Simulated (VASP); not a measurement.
# Ho4Ti in VASP: further runs

Runs on Ho4Ti. Level: PBE. Tasks: single point.

All numbers are computed with VASP 6.6.1; they aren't measurements. Logs are shortened: lines on timing, memory, paths and dates and some standing lists are left out, and cuts for length are marked.

### Step 1. The cell of the first run

The structure is tetragonal, space group I4/mmm (No. 139). The conventional cell has a = 5.360 Å, b = 5.360 Å, c = 10.352 Å, α = 90.00°, β = 90.00°, γ = 90.00°. Ho (site symmetry mmm) has 2 Ti at 2.68 Å and 4 Ho at 3.50 Å within 3.6 Å. Ho (site symmetry 4mm) has 1 Ti at 2.92 Å and 12 Ho at 3.50 to 3.96 Å within 4.0 Å. Ti (site symmetry 4/mmm) has 6 Ho at 2.68 to 2.92 Å within 3.5 Å.

The cell was generated, and may not be a known phase.

### Step 2. Single point, PBE

The input, INCAR:

```
SYSTEM = Ho4Ti
  PREC = Accurate
  ENCUT = 500
  EDIFF = 1E-6
  ISMEAR = 0
  SIGMA = 0.2
  LREAL = .FALSE.
  LASPH = .TRUE.
  NELM = 200
  ALGO = Normal
  ISIF = 2
  LWAVE = .FALSE.
  LCHARG = .FALSE.
  GGA = PE
  NBANDS = 32
  GGA_COMPAT = .FALSE.
  LMAXMIX = 6
```

The input, KPOINTS:

```
regular mesh
0
G
  5 5 5
  0 0 0
```

The input, POSCAR:

```
Ho4Ti
1.0
   -2.6798680257      2.6798680257      5.1761405344
    2.6798680257     -2.6798680257      5.1761405344
    2.6798680257      2.6798680257     -5.1761405344
Ho Ti
4 1
Direct
    0.5000000000      0.0000000000      0.5000000000
    0.0000000000      0.5000000000      0.5000000000
    0.2822783326      0.2822783326      0.0000000000
    0.7177216674      0.7177216674      0.0000000000
    0.0000000000      0.0000000000      0.0000000000
```

Potentials or basis: VASP PAW PBE potentials, release 64 (Ho_3, Ti_sv), 4f in core.

Started as:

```console
cat potpaw_PBE.64/Ho_3/POTCAR potpaw_PBE.64/Ti_sv/POTCAR > POTCAR
mpirun -np 1 vasp_std > vasp.out
```

OUTCAR:

```text
SYSTEM = Ho4Ti
   PREC = Accurate
   ENCUT = 500
   EDIFF = 1E-6
   ISMEAR = 0
   LREAL = .FALSE.
   LASPH = .TRUE.
   NELM = 200
   ISIF = 2
   GGA = PE

 ion  position               nearest neighbor table
   1  0.500  0.000  0.500-   5 2.68   5 2.68   4 3.50   3 3.50   3 3.50   4 3.50   2 3.79   2 3.79
                             2 3.79   2 3.79
   2  0.000  0.500  0.500-   5 2.68   5 2.68   4 3.50   3 3.50   4 3.50   3 3.50   1 3.79   1 3.79
                             1 3.79   1 3.79
   3  0.282  0.282  0.000-   5 2.92   1 3.50   2 3.50   1 3.50   2 3.50
   4  0.718  0.718  0.000-   5 2.92   2 3.50   1 3.50   1 3.50   2 3.50
   5  0.000  0.000  0.000-   1 2.68   2 2.68   2 2.68   1 2.68   3 2.92   4 2.92

  LATTYP: Found a body centered tetragonal cell.
 ALAT       =     5.3597360514
 C/A-ratio  =     1.9314908364

  Lattice vectors:

 A1 = (  -2.6798680257,   2.6798680257,   5.1761405344)
 A2 = (   2.6798680257,  -2.6798680257,   5.1761405344)
 A3 = (   2.6798680257,   2.6798680257,  -5.1761405344)

Analysis of symmetry for initial positions (statically):
=====================================================================
 Subroutine PRICEL returns:
 Original cell was already a primitive cell.

 Routine SETGRP: Setting up the symmetry group for a
 body centered tetragonal supercell.

 Subroutine GETGRP returns: Found 16 space group operations
 (whereof 16 operations were pure point group operations)
 out of a pool of 16 trial point group operations.

The static configuration has the point symmetry D_4h.

Analysis of symmetry for dynamics (positions and initial velocities):
=====================================================================
 Subroutine PRICEL returns:
 Original cell was already a primitive cell.

 Routine SETGRP: Setting up the symmetry group for a
 body centered tetragonal supercell.

 Subroutine GETGRP returns: Found 16 space group operations
 (whereof 16 operations were pure point group operations)
 out of a pool of 16 trial point group operations.

The dynamic configuration has the point symmetry D_4h.

 Subroutine INISYM returns: Found 16 space group operations
 (whereof 16 operations are pure point group operations),
 and found     1 'primitive' translations

----------------------------------------------------------------------------------------

                                     Primitive cell

  volume of cell :     148.6938

  direct lattice vectors                    reciprocal lattice vectors
    -2.679868026  2.679868026  5.176140534     0.000000000  0.186576352  0.096597068
     2.679868026 -2.679868026  5.176140534     0.186576352  0.000000000  0.096597068
     2.679868026  2.679868026 -5.176140534     0.186576352  0.186576352  0.000000000

  length of vectors
     6.415279893  6.415279893  6.415279893     0.210099331  0.210099331  0.263858807

  position of ions in fractional coordinates (direct lattice)
     0.500000000  0.000000000  0.500000000
     0.000000000  0.500000000  0.500000000
     0.282278333  0.282278333  0.000000000
     0.717721667  0.717721667  0.000000000
     0.000000000  0.000000000  0.000000000

  ion indices of the primitive-cell ions
   primitive index   ion index
                 1           1
                 2           2
                 3           3
                 4           4
                 5           5

----------------------------------------------------------------------------------------

 KPOINTS: regular mesh

Automatic generation of k-mesh.
 Grid dimensions read from file:
 generate k-points for:    5    5    5

 Generating k-lattice:

  Cartesian coordinates                     Fractional coordinates (reciprocal lattice)
     0.000000000  0.037315270  0.019319414     0.200000000  0.000000000 -0.000000000
     0.037315270  0.000000000  0.019319414     0.000000000  0.200000000 -0.000000000
     0.037315270  0.037315270  0.000000000     0.000000000  0.000000000  0.200000000

  Length of vectors
     0.042019866  0.042019866  0.052771761

  Shift w.r.t. Gamma in fractional coordinates (k-lattice)
     0.000000000  0.000000000  0.000000000

 Subroutine IBZKPT returns following result:
 ===========================================

 Found     18 irreducible k-points:

 Following reciprocal coordinates:
            Coordinates               Weight
  0.000000  0.000000  0.000000      1.000000
  0.200000  0.000000  0.000000      8.000000
  0.400000  0.000000 -0.000000      8.000000
  0.200000  0.200000  0.000000      8.000000
  0.400000  0.200000  0.000000     16.000000
 -0.400000  0.200000  0.000000     16.000000
[... 10 lines left out ...]
 -0.400000  0.400000  0.400000      4.000000
 -0.400000 -0.400000  0.400000      2.000000
   k-points           NKPTS =     18   k-points in BZ     NKDIM =     18   number of bands    NBANDS=     32
   number of dos      NEDOS =    301   number of ions     NIONS =      5
   total plane-waves  NPLWV = 110592
   dimension x,y,z NGX =    48 NGY =   48 NGZ =   48
   dimension x,y,z NGXF=    96 NGYF=   96 NGZF=   96
   ions per type =               4   1
   NGX,Y,Z   is equivalent  to a cutoff of  12.44, 12.44, 12.44 a.u.
   NGXF,Y,Z  is equivalent  to a cutoff of  24.88, 24.88, 24.88 a.u.
 SYSTEM =  Ho4Ti
   PREC   = accura    normal or accurate (medium, high low for compatibility)
   ISTART =      0    job   : 0-new  1-cont  2-samecut
   ICHARG =      2    charge: 1-file 2-atom 10-const
   ISPIN  =      1    spin polarized calculation?
   LNONCOLLINEAR =      F non collinear calculations
   LSORBIT =      F    spin-orbit coupling
   LASPH  =      T    aspherical Exc in radial PAW
   ENCUT  =  500.0 eV  36.75 Ry    6.06 a.u.  11.70 11.70 11.70*2*pi/ulx,y,z
   NELM   =    200;   NELMIN=  2; NELMDL= -5     # of ELM steps
   EDIFF  = 0.1E-05   stopping-criterion for ELM
   LREAL  =      F    real-space projection
[... 7 lines left out ...]
   TEBEG  =    0.0;   TEEND  =   0.0 temperature during run
   PSTRESS=    0.0 pullay stress
   NELECT =      48.0000    total number of electrons
   NUPDOWN=      -1.0000    fix difference up-down
   EMIN   =  10.00;   EMAX   =-10.00  energy-range for DOS
   EFERMI =   0.00;   METHOD = LEGACY
   ISMEAR =     0;   SIGMA  =   0.20  broadening in eV -4-tet -1-fermi 0-gaus
   EFERMI_NEDOS =   21; number of points for ismear=-14 and -15
   IALGO  =     38    algorithm
   IMIX   =      4    mixing-type and parameters
     AMIX     =   0.40;   BMIX     =  1.00
     AMIX_MAG =   1.60;   BMIX_MAG =  1.00
  volume/ion in A,a.u.               =      29.74       200.69
  Fermi-wavevector in a.u.,A,eV,Ry     =   1.123029  2.122217 17.159587  1.261194
  Thomas-Fermi vector in A             =   2.259693
   LORBIT       =      0    0 simple, 1 ext, 2 COOP (PROOUT), +10 PAW based schemes
   GGA     = PE    functional components
   LHFCALC =     F    Hartree Fock is set to
   AEXX    =    0.0000 exact exchange contribution
   IVDW    =     0    specifies the selected vdW correction
   LEPSILON=     F    determine dielectric tensor
   LRPA    =     F    only Hartree local field effects (RPA)
 non-spin polarized calculation
 Gauss-broadening in eV      SIGMA  =   0.20
  energy-cutoff  :      500.00
  volume of cell :      148.69
 maximum number of plane-waves:      3790
   NGX = 23   NGY = 23   NGZ = 23

 number of electron      47.9999999 magnetization

 Free energy of the ion-electron system (eV)
  ---------------------------------------------------
  ext. energy  EPLUGINS =         0.00000000
  ---------------------------------------------------
  free energy    TOTEN  =       -24.02353697 eV

  energy without entropy =      -23.86162700  energy(sigma->0) =      -23.94258199

 E-fermi :   3.2762     XC(G=0):  -9.8013

 val. band max:        3.2643100639   @ k =  -0.4000   0.4000   0.0000
 cond. band min:       3.2821916490   @ k =  -0.4000  -0.4000   0.4000
 fundamental gap:      0.0178815850
 Fermi energy:         3.2762170446

 k-point     1 :       0.0000    0.0000    0.0000
  band No.  band energies     occupation
      1     -52.9176      2.00000
      2     -29.3135      2.00000
      3     -29.2963      2.00000
      4     -29.2963      2.00000
      5     -21.1761      2.00000
      6     -21.1761      2.00000
[... 24 lines left out ...]
     31       4.5590      0.00000
     32       5.3263      0.00000

 k-point     2 :       0.2000    0.0000    0.0000
  band No.  band energies     occupation
      1     -52.9185      2.00000
      2     -29.3132      2.00000
      3     -29.2960      2.00000
      4     -29.2809      2.00000
      5     -21.1778      2.00000
      6     -21.1684      2.00000
[... 24 lines left out ...]
     31       4.8402      0.00000
     32       5.8432      0.00000

 k-point     3 :       0.4000    0.0000   -0.0000
  band No.  band energies     occupation
      1     -52.9199      2.00000
      2     -29.3128      2.00000
      3     -29.2957      2.00000
      4     -29.2559      2.00000
      5     -21.1599      2.00000
      6     -21.1486      2.00000
[... 24 lines left out ...]
     31       5.3368      0.00000
     32       5.4590      0.00000

 k-point     4 :       0.2000    0.2000    0.0000
  band No.  band energies     occupation
      1     -52.9193      2.00000
      2     -29.3130      2.00000
      3     -29.2807      2.00000
      4     -29.2807      2.00000
      5     -21.1956      2.00000
      6     -21.1473      2.00000
[... 444 lines left out ...]
     31       4.7140      0.00000
     32       6.0827      0.00000

 k-point    17 :      -0.4000    0.4000    0.4000
  band No.  band energies     occupation
      1     -52.9184      2.00000
      2     -29.3130      2.00000
      3     -29.2961      2.00000
      4     -29.2810      2.00000
      5     -21.1917      2.00000
      6     -21.1858      2.00000
[... 24 lines left out ...]
     31       5.1291      0.00000
     32       5.2606      0.00000

 k-point    18 :      -0.4000   -0.4000    0.4000
  band No.  band energies     occupation
      1     -52.9176      2.00000
      2     -29.3132      2.00000
      3     -29.2963      2.00000
      4     -29.2963      2.00000
      5     -21.2013      2.00000
      6     -21.2013      2.00000
[... 24 lines left out ...]
     31       5.0177      0.00000
     32       5.7488      0.00000

------------------------ aborting loop because EDIFF is reached ----------------------------------------

  FORCE on cell =-STRESS in cart. coord.  units (eV):
  Direction    XX          YY          ZZ          XY          YZ          ZX
  --------------------------------------------------------------------------------------
  -------------------------------------------------------------------------------------
  Total        0.3936938      0.3936938      0.2467679      0.0000000     -0.0000000      0.0000000
  in kB        4.2420546      4.2420546      2.6589273      0.0000000     -0.0000000      0.0000000
  external PRESSURE =       3.7143455 kB  Pullay stress =       0.0000000 kB

 VOLUME and BASIS-vectors are now :
 -----------------------------------------------------------------------------
  energy-cutoff  :      500.00
  volume of cell :      148.69
      direct lattice vectors                 reciprocal lattice vectors
    -2.679868026  2.679868026  5.176140534     0.000000000  0.186576352  0.096597068
     2.679868026 -2.679868026  5.176140534     0.186576352  0.000000000  0.096597068
     2.679868026  2.679868026 -5.176140534     0.186576352  0.186576352  0.000000000

 POSITION                                       TOTAL-FORCE (eV/Angst)
 -----------------------------------------------------------------------------------
      0.00000      2.67987      0.00000         0.000000      0.000000     -0.000000
      2.67987      0.00000      0.00000         0.000000      0.000000     -0.000000
      0.00000      0.00000      2.92222        -0.000000     -0.000000     -0.042804
      0.00000      0.00000      7.43006        -0.000000     -0.000000      0.042804
      0.00000      0.00000      0.00000         0.000000      0.000000      0.000000
 -----------------------------------------------------------------------------------
    total drift:                               -0.000000     -0.000000      0.000000

  FREE ENERGIE OF THE ION-ELECTRON SYSTEM (eV)
  ---------------------------------------------------
  free  energy   TOTEN  =       -24.0235369699 eV

  energy  without entropy=      -23.8616270045  energy(sigma->0) =      -23.94258199
```

Wall time 3.4 min (1 thread of Intel Xeon Platinum 8259CL at 2.50GHz (Skylake/Cascade Lake), shared host); peak memory 0.35 GiB.

Results:

* Free energy: -24.0235 eV
* Pressure: 0.4 GPa
* Largest force: 0.043 eV/Å
* Band gap on the k mesh: zero (bands 24 and 25 overlap by 0.29 eV)

Forces in eV/Å, atoms in the order of the input:
```
Ho   0.000  0.000  0.000
Ho   0.000  0.000  0.000
Ho   0.000  0.000 -0.043
Ho   0.000  0.000  0.043
Ti   0.000  0.000  0.000
```

Caveat: spin-orbit coupling is left out, which moves the levels of the heavy elements; the 4f electrons are frozen in the core, so they carry no moment and show no levels. Spin polarisation is off, so any magnetic state and its effect on volume and gap are missing.

### Step 3. Single point, PBE

This run uses another cell than the first one, of 28.99 Å³/atom.

The input, INCAR:

```
PREC = Accurate
ENCUT = 500
EDIFF = 1E-6
ISMEAR = 0
SIGMA = 0.1
LREAL = F
LASPH = T
NELM = 200
ALGO = Normal
ISIF = 2
LWAVE = F
LCHARG = F
GGA = PE
NBANDS = 32
GGA_COMPAT = F
LMAXMIX = 6
```

The input, KPOINTS:

```
regular mesh
0
Gamma
  6 6 6
```

The input, POSCAR:

```
Ho4Ti
1.0
   -4.3464913535      4.3464913535      1.9180166817
    4.3464913535     -4.3464913535      1.9180166817
    4.3464913535      4.3464913535     -1.9180166817
Ho Ti
4 1
Direct
    0.5000000000      0.7766853650      0.2766853650
    0.5000000000      0.2233146350      0.7233146350
    0.7766853650      0.5000000000      0.2766853650
    0.2233146350      0.5000000000      0.7233146350
    0.0000000000      0.0000000000      0.0000000000
```

Potentials or basis: VASP PAW PBE potentials, release 64 (Ho_3, Ti_sv), 4f in core.

Started as:

```console
cat potpaw_PBE.64/Ho_3/POTCAR potpaw_PBE.64/Ti_sv/POTCAR > POTCAR
mpirun -np 1 vasp_std > vasp.out
```

It took 5.5 min on 1 thread of Intel Xeon Platinum 8259CL at 2.50GHz (Skylake/Cascade Lake), shared host; peak memory 0.39 GiB.

The run converged. Its results:

```
Free energy            : -24.1970 eV
Pressure               : 0.3 GPa
Largest force          : 0.075 eV/Å
Band gap on the k mesh : zero (bands 24 and 25 overlap by 0.45 eV)
```

Forces on the atoms (eV/Å):
```
Ho  -0.075  0.000  0.000
Ho   0.075  0.000  0.000
Ho   0.000 -0.075  0.000
Ho   0.000  0.075  0.000
Ti   0.000  0.000  0.000
```

Stress tensor (GPa, compression positive):
```
0.34 0.00 0.00
0.00 0.34 0.00
0.00 0.00 0.23
```

Levels at points of the mesh, in eV from the Fermi level:
| k point | band 22 | band 23 | band 24 | band 25 | band 26 | band 27 |
| --- | --- | --- | --- | --- | --- | --- |
| (0.00, 0.00, 0.00) | -0.89 | -0.35 | 0.29 | 0.29 | 0.86 | 1.29 |
| (0.50, 0.00, 0.00) | -0.65 | -0.33 | 0.05 | 0.17 | 0.20 | 0.34 |
| (0.50, 0.50, 0.00) | -1.03 | -0.69 | -0.18 | 0.39 | 0.62 | 0.73 |
| (0.50, 0.50, 0.50) | -0.30 | 0.00 | 0.00 | 0.14 | 0.14 | 0.53 |

Caveat: spin-orbit coupling is left out, which moves the levels of the heavy elements; the 4f electrons are frozen in the core, so they carry no moment and show no levels. Spin polarisation is off, so any magnetic state and its effect on volume and gap are missing.

### Step 4. Single point, PBE

This run uses another cell than the first one, of 33.18 Å³/atom.

The input, INCAR:

```
SYSTEM = Ho4Ti
ALGO     = Normal         ! electronic algorithm
EDIFF    = 1E-6           ! SCF threshold, eV
ENCUT    = 500            ! plane-wave cutoff, eV
GGA      = PE             ! functional
GGA_COMPAT= .FALSE.      
ISIF     = 2              ! what is computed and relaxed
ISMEAR   = 0              ! smearing method
LASPH    = .TRUE.         ! aspherical terms in the spheres
LCHARG   = .FALSE.        ! write CHGCAR
LMAXMIX  = 6              ! l up to which the mixer works
LREAL    = .FALSE.        ! projectors in reciprocal space
LWAVE    = .FALSE.        ! write WAVECAR
NBANDS   = 32             ! bands
NELM     = 200            ! most SCF steps
PREC     = Accurate       ! precision mode
SIGMA    = 0.2            ! smearing width, eV
```

The input, KPOINTS:

```
k-points
0
G
  4 4 4
  0 0 0
```

The input, POSCAR:

```
Ho4Ti
1.0
    0.0000000000      6.7386004326      3.5057686089
    3.5114208078      0.0000000000      3.5057686089
    3.5114208078      6.7386004326      0.0000000000
Ho Ti
4 1
Direct
    0.8756473237      0.6243526763      0.8756473237
    0.6243526763      0.8756473237      0.6243526763
    0.1243526763      0.3756473237      0.1243526763
    0.3756473237      0.1243526763      0.3756473237
    0.0000000000      0.0000000000      0.0000000000
```

Started as:

```console
cat potpaw_PBE.64/Ho_3/POTCAR potpaw_PBE.64/Ti_sv/POTCAR > POTCAR
mpirun -np 1 vasp_std > vasp.out
```

Run time: 3.6 min. Hardware: 1 thread of Intel Xeon Platinum 8259CL at 2.50GHz (Skylake/Cascade Lake), shared host; peak memory 0.37 GiB.

The run converged. Its results:

* Free energy: -22.4991 eV
* Pressure: 0.2 GPa
* Largest force: 0.027 eV/Å
* Band gap on the k mesh: zero (bands 24 and 25 overlap by 0.32 eV)

Forces on the atoms (eV/Å):
```
Ho   0.000 -0.027  0.000
Ho   0.000  0.027  0.000
Ho   0.000  0.027  0.000
Ho   0.000 -0.027  0.000
Ti   0.000  0.000  0.000
```

Stress tensor (GPa, compression positive):
```
-0.05  0.00  0.00
 0.00  0.49  0.00
 0.00  0.00  0.05
```

Levels at points of the mesh, in eV from the Fermi level:
| k point | band 22 | band 23 | band 24 | band 25 | band 26 | band 27 |
| --- | --- | --- | --- | --- | --- | --- |
| (0.00, 0.00, 0.00) | -0.65 | -0.29 | -0.04 | 0.18 | 0.18 | 0.37 |
| (0.50, 0.00, 0.00) | -0.46 | -0.35 | 0.15 | 0.40 | 0.48 | 0.53 |
| (0.50, 0.50, 0.00) | -1.03 | -0.62 | -0.56 | 0.17 | 0.39 | 0.82 |
| (0.50, 0.00, 0.50) | -0.39 | -0.38 | -0.37 | -0.12 | 0.21 | 0.45 |
| (0.00, 0.50, 0.50) | -1.04 | -0.62 | -0.57 | 0.17 | 0.38 | 0.83 |

Caveat: spin-orbit coupling is left out, which moves the levels of the heavy elements; the 4f electrons are frozen in the core, so they carry no moment and show no levels.

### Step 5. The runs side by side

| cell | k mesh | smearing | gap on the mesh (eV) | pressure (GPa) | largest force (eV/Å) |
| --- | --- | --- | --- | --- | --- |
| a = 6.415 Å, angles 130.6, 130.6, 72.4°, 5 atoms, atomic positions A | 5 × 5 × 5 | gaussian 0.2 eV | none | 0.4 | 0.04 |
| a = 6.439 Å, angles 95.1, 95.1, 145.3°, 5 atoms, atomic positions B | 6 × 6 × 6 | gaussian 0.1 eV | none | 0.3 | 0.08 |
| a = 7.596, b = 4.962, c = 7.599 Å, angles 70.9, 38.1, 71.0°, 5 atoms, atomic positions C | 4 × 4 × 4 | gaussian 0.2 eV | none | 0.2 | 0.03 |

Alike in all rows: task single point; level PBE; potentials or basis VASP PAW PBE potentials, release 64 (Ho_3, Ti_sv), 4f in core; no spin polarisation; cutoff (eV) 500.

Caveats: spin-orbit coupling is left out, which moves the levels of the heavy elements; the 4f electrons are frozen in the core, so they carry no moment and show no levels.

Absolute energies hang on the potentials; compare differences alone.

The gap in the log of VASP goes by the Fermi energy; the results here count the filled bands.